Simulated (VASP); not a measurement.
OSZICAR of a VASP run on CdI₂ (space group P-3m1, a polytype with six layers and 18 atoms in the cell):

### OSZICAR
```
       N       E                     dE             d eps       ncg     rms          rms(c)
DAV:   1     0.971670105802E+03    0.97167E+03   -0.58596E+04  4488   0.120E+03
DAV:   2     0.425001155675E+02   -0.92917E+03   -0.90460E+03  5356   0.281E+02
DAV:   3    -0.336044205897E+02   -0.76105E+02   -0.75507E+02  4950   0.796E+01
DAV:   4    -0.354495732422E+02   -0.18452E+01   -0.18421E+01  5374   0.122E+01
DAV:   5    -0.354794491585E+02   -0.29876E-01   -0.29870E-01  5214   0.176E+00    0.136E+01
DAV:   6    -0.333955039939E+02    0.20839E+01   -0.40995E+00  4668   0.936E+00    0.121E+01
DAV:   7    -0.332377406008E+02    0.15776E+00   -0.17154E+00  4793   0.366E+00    0.454E+00
DAV:   8    -0.332283363022E+02    0.94043E-02   -0.19318E-01  4895   0.223E+00    0.129E+00
DAV:   9    -0.332292539098E+02   -0.91761E-03   -0.22494E-02  4937   0.722E-01    0.305E-01
DAV:  10    -0.332279761346E+02    0.12778E-02   -0.55749E-03  4791   0.345E-01    0.784E-02
DAV:  11    -0.332281043010E+02   -0.12817E-03   -0.95811E-04  4995   0.109E-01    0.815E-02
DAV:  12    -0.332280936321E+02    0.10669E-04   -0.59179E-05  4985   0.357E-02    0.521E-02
DAV:  13    -0.332281080782E+02   -0.14446E-04   -0.74808E-05  4891   0.235E-02    0.515E-02
DAV:  14    -0.332281040827E+02    0.39956E-05   -0.20954E-05  4776   0.175E-02    0.236E-02
DAV:  15    -0.332281045158E+02   -0.43313E-06   -0.17787E-06  5024   0.359E-03    0.132E-02
DAV:  16    -0.332281047667E+02   -0.25085E-06   -0.21544E-07  5200   0.128E-03    0.549E-03
DAV:  17    -0.332281050288E+02   -0.26219E-06   -0.21367E-07  4864   0.111E-03    0.233E-03
DAV:  18    -0.332281050159E+02    0.12955E-07   -0.21222E-08  4691   0.459E-04    0.131E-03
DAV:  19    -0.332281049851E+02    0.30834E-07   -0.33335E-09  3864   0.164E-04    0.579E-04
DAV:  20    -0.332281049690E+02    0.16091E-07   -0.12614E-09  3267   0.144E-04    0.290E-04
DAV:  21    -0.332281049622E+02    0.67412E-08   -0.53453E-10  2752   0.689E-05    0.943E-05
DAV:  22    -0.332281049649E+02   -0.26757E-08   -0.82012E-11  2616   0.324E-05    0.110E-04
DAV:  23    -0.332281049658E+02   -0.93132E-09    0.25729E-11  2592   0.184E-05
   1 F= -.33228105E+02 E0= -.33228105E+02  d E =-.851421E-11
```

**Question.** Which electronic solver shows in the log?

**Answer.** It is blocked Davidson (ALGO = Normal, or the opening steps of other solvers). The INCAR had ALGO = Normal.

**Question.** Can the final energy be trusted as converged?

**Answer.** The electronic loop converged: the last energy change is below EDIFF. That alone doesn't show convergence with cutoff or k-mesh. It stopped with EDIFF = 1E-09, NELM = 100 (PBE GGA, plane waves, VASP's PBE PAW potentials (set 64)).

The structure comes from a computed database's CdI2 entry; how it stands against other phases isn't given here. The cell was not relaxed at this level. The run is one of a series of settings (EDIFF = 1E-09, ENCUT = 420, KPOINTS 9×9×2 Γ-centred mesh against the base run), some of them coarse on purpose.
